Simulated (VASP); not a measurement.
Ga2PN:

```
Ga N P
1.0
     0.00000   -2.48966   -2.48966
    -2.48966    0.00000   -2.48966
     2.48966    2.48966   -4.97931
Ga N P
2 1 1
Direct
  0.50000 0.50000 0.50000
  0.00000 0.00000 0.00000
  0.87500 0.87500 0.37500
  0.37500 0.37500 0.87500
```

The cell comes from a database or a generator and needn't be the stable form of this composition.

| Item | Value |
| --- | --- |
| Program | VASP 6.6.1 |
| Task | relaxation of cell and atoms |
| Functional | r2SCAN |
| Potentials or basis | VASP PAW PBE potentials, release 64 (Ga_d, N, P) |
| Cutoff | 600 eV |
| k mesh | 8 × 8 × 8 |
| Occupations | gaussian, width 0.02 eV |
| Spin | no spin polarisation |

At the start: pressure 6.1 GPa; volume 15.43 Å³/atom.

Question: How do energy, volume and symmetry change on relaxing?

Answer: Over 17 steps the energy falls by 196.0 meV/atom and the volume is 15.65 Å³/atom (+1.4 %); space group R3m (No. 160, to 0.05 Å).

The path:
```
step  energy change (eV)  largest force (eV/Å)  pressure (GPa)  volume (Å³)
   1              0.0000                4.0187            6.06        61.73
   2             -0.6637                0.4211           -6.73        67.09
   3             -0.6797                0.9329           -5.56        66.31
   4             -0.7491                0.7665            2.15        61.86
   5             -0.7687                0.3234           -0.49        63.19
   6             -0.7821                0.1871            0.20        62.56
   7             -0.7824                0.1686            0.32        62.48
   8             -0.7839                0.0655           -0.10        62.64
   9             -0.7840                0.0457           -0.02        62.61
  10             -0.7840                0.0435           -0.02        62.62
  11             -0.7841                0.0112           -0.01        62.61
  12             -0.7841                0.0058            0.02        62.60
  13             -0.7841                0.0067            0.01        62.60
  14             -0.7841                0.0079            0.02        62.60
  15             -0.7841                0.0059            0.00        62.60
  16             -0.7841                0.0058            0.00        62.60
  17             -0.7841                0.0032           -0.02        62.61
```

Final structure:
```yaml
crystal:
  lattice:
    - [0.00000, -2.49229, -2.49229]
    - [-2.49229, 0.00000, -2.49229]
    - [2.52899, 2.52899, -5.02128]
  atoms:
    - { symbol: Ga, position: [0.51027, 0.51027, 0.46918] }
    - { symbol: Ga, position: [0.98784, 0.98784, 0.03647] }
    - { symbol: N, position: [0.87568, 0.87568, 0.37295] }
    - { symbol: P, position: [0.37620, 0.37620, 0.87139] }
```

Caveat: the PAW data sets were made with another functional, which shifts forces and pressure a little.

The r2SCAN cell relaxation behind this (4 atoms in its input) took 28 min of wall time on one MPI rank of Intel Xeon 6975P-C (Granite Rapids). The command was `mpirun -np 1 vasp_std > vasp.out`. The host was shared with other jobs, which can slow a run.
